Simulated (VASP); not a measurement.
A VASP calculation is set up with these files.

File KPOINTS:
```
Automatic mesh
0
Gamma
5 5 2
0 0 0
```

INCAR:
```
SYSTEM = HoBi
PREC = Accurate
ENCUT = 400
EDIFF = 1E-6
NELM = 40
ALGO = Normal
LREAL = .FALSE.
LASPH = .TRUE.
ISMEAR = 1
SIGMA = 0.1
GGA = PE
LMAXMIX = 6
LWAVE = .FALSE.
LCHARG = .FALSE.
ISIF = 2
```

POSCAR:
```
HoBi
1
    5.0800950000     0.0000000000     0.0000000000
   -2.5400470000     4.3994910000     0.0000000000
    0.0000000000     0.0000000000    13.5142420000
Ho Bi
2 3
Direct
  0.3333330000   0.6666670000   0.2500000000
  0.6666670000   0.3333330000   0.7500000000
  0.3333330000   0.6666670000   0.7500000000
  0.6666670000   0.3333330000   0.2500000000
  0.6666670000   0.3333330000   0.2500000000
```

POTCAR, in this order: Ho_3 Bi_d (PBE.64 set). Program: vasp_std.

The run wrote:

File standard output:
```
...
|           W WW W  AAAAAA  RRRRR   N  N N  II  N  N N  G  GGG   !            |
|           WW  WW  A    A  R   R   N   NN  II  N   NN  G    G                |
|           W    W  A    A  R    R  N    N  II  N    N   GGGG   !!!           |
|                                                                             |
|     The distance between some ions is very small. Please check the          |
|     nearest-neighbor list in the OUTCAR file.                               |
|     I HOPE YOU KNOW WHAT YOU ARE DOING!                                     |
|                                                                             |
 -----------------------------------------------------------------------------

 POSCAR, INCAR and KPOINTS ok, starting setup
 WAVECAR not read
 entering main loop
       N       E                     dE             d eps       ncg     rms          rms(c)
DAV:   1    -0.218530651003E+04   -0.21853E+04   -0.28377E+04   783   0.219E+03
DAV:   2    -0.285352438459E+04   -0.66822E+03   -0.64348E+03   924   0.826E+02
DAV:   3    -0.304679199329E+04   -0.19327E+03   -0.18387E+03  1067   0.386E+02
DAV:   4    -0.309914542491E+04   -0.52353E+02   -0.48103E+02  1169   0.159E+02
DAV:   5    -0.315483537913E+04   -0.55690E+02   -0.51865E+02  1233   0.841E+01    0.834E+01
DAV:   6    -0.319948603588E+04   -0.44651E+02   -0.25582E+03  1038   0.200E+02    0.108E+02
DAV:   7    -0.337079242220E+04   -0.17131E+03   -0.17531E+03  1190   0.232E+02    0.116E+02
DAV:   8    -0.343154494697E+04   -0.60753E+02   -0.93499E+02  1264   0.184E+02    0.119E+02
DAV:   9    -0.342163719050E+04    0.99078E+01   -0.32084E+02  1264   0.111E+02    0.948E+01
DAV:  10    -0.345671626473E+04   -0.35079E+02   -0.74598E+02  1112   0.139E+02    0.859E+01
DAV:  11    -0.344741115249E+04    0.93051E+01   -0.14140E+02  1096   0.688E+01    0.921E+01
DAV:  12    -0.338613729076E+04    0.61274E+02   -0.26249E+02  1120   0.879E+01    0.671E+01
DAV:  13    -0.338938164540E+04   -0.32444E+01   -0.69940E+01  1252   0.453E+01    0.452E+01
DAV:  14    -0.339224828428E+04   -0.28666E+01   -0.31556E+01  1278   0.272E+01    0.293E+01
DAV:  15    -0.339009215942E+04    0.21561E+01   -0.24429E+01  1244   0.268E+01    0.298E+01
DAV:  16    -0.339082657430E+04   -0.73441E+00   -0.29993E+01  1051   0.254E+01    0.134E+01
DAV:  17    -0.339455548470E+04   -0.37289E+01   -0.13739E+01  1287   0.190E+01    0.155E+01
DAV:  18    -0.339270331488E+04    0.18522E+01   -0.39340E+00  1123   0.144E+01    0.106E+01
DAV:  19    -0.339167020539E+04    0.10331E+01   -0.24722E+00  1217   0.730E+00    0.758E+00
DAV:  20    -0.339123373087E+04    0.43647E+00   -0.68504E-01  1143   0.445E+00    0.787E+00
DAV:  21    -0.339246712141E+04   -0.12334E+01   -0.32429E+00  1152   0.519E+00    0.113E+01
DAV:  22    -0.339159914681E+04    0.86797E+00   -0.50214E-01  1146   0.366E+00    0.111E+01
DAV:  23    -0.339021077293E+04    0.13884E+01   -0.19982E+00  1123   0.547E+00    0.747E+00
DAV:  24    -0.339029470211E+04   -0.83929E-01   -0.30953E-01  1148   0.308E+00    0.754E+00
DAV:  25    -0.339025999957E+04    0.34703E-01   -0.16334E-01  1294   0.182E+00    0.722E+00
DAV:  26    -0.339019687858E+04    0.63121E-01   -0.11775E-01  1358   0.138E+00    0.626E+00
DAV:  27    -0.339020232900E+04   -0.54504E-02   -0.54432E-02  1158   0.885E-01    0.625E+00
DAV:  28    -0.339019687529E+04    0.54537E-02   -0.38464E-02  1214   0.652E-01    0.617E+00
DAV:  29    -0.339016582417E+04    0.31051E-01   -0.37113E-02  1219   0.632E-01    0.595E+00
DAV:  30    -0.339013900990E+04    0.26814E-01   -0.34658E-02  1235   0.542E-01    0.600E+00

 -----------------------------------------------------------------------------
|                                                                             |
|     EEEEEEE  RRRRRR   RRRRRR   OOOOOOO  RRRRRR      ###     ###     ###     |
|     E        R     R  R     R  O     O  R     R     ###     ###     ###     |
|     E        R     R  R     R  O     O  R     R     ###     ###     ###     |
|     EEEEE    RRRRRR   RRRRRR   O     O  RRRRRR       #       #       #      |
|     E        R   R    R   R    O     O  R   R                               |
|     E        R    R   R    R   O     O  R    R      ###     ###     ###     |
|     EEEEEEE  R     R  R     R  OOOOOOO  R     R     ###     ###     ###     |
|                                                                             |
|     EDDAV: Call to ZHEGV failed. Returncode = 9 2 16                        |
|                                                                             |
|       ---->  I REFUSE TO CONTINUE WITH THIS SICK JOB ... BYE!!! <----       |
|                                                                             |
 -----------------------------------------------------------------------------
```

### Question
Read the log: what went wrong, and how is it fixed?

### Answer
The cause: one atom is typed twice, on or next to the same site. VASP stops with an error: EDDAV: Call to ZHEGV failed. Returncode = 9 2 16 ----> I REFUSE TO CONTINUE WITH THIS SICK JOB ... BYE!!! <---- To mend it, correct POSCAR.
**POSCAR**
```
HoBi
1
    5.0800950000     0.0000000000     0.0000000000
   -2.5400470000     4.3994910000     0.0000000000
    0.0000000000     0.0000000000    13.5142420000
Ho Bi
2 2
Direct
  0.3333330000   0.6666670000   0.2500000000
  0.6666670000   0.3333330000   0.7500000000
  0.3333330000   0.6666670000   0.7500000000
  0.6666670000   0.3333330000   0.2500000000
```
The mended run (PBE GGA, plane waves, VASP's PBE PAW potentials (set 64)) converges, and its OSZICAR ends with
```
   1 F= -.15766824E+02 E0= -.15768754E+02  d E =0.579119E-02
```

The cell is hypothetical: HoBi placed in the h-BN structure type. The 4f electrons are frozen in the core of the lanthanide potential, so 4f levels, which can set the real gap, and their magnetism are missing.
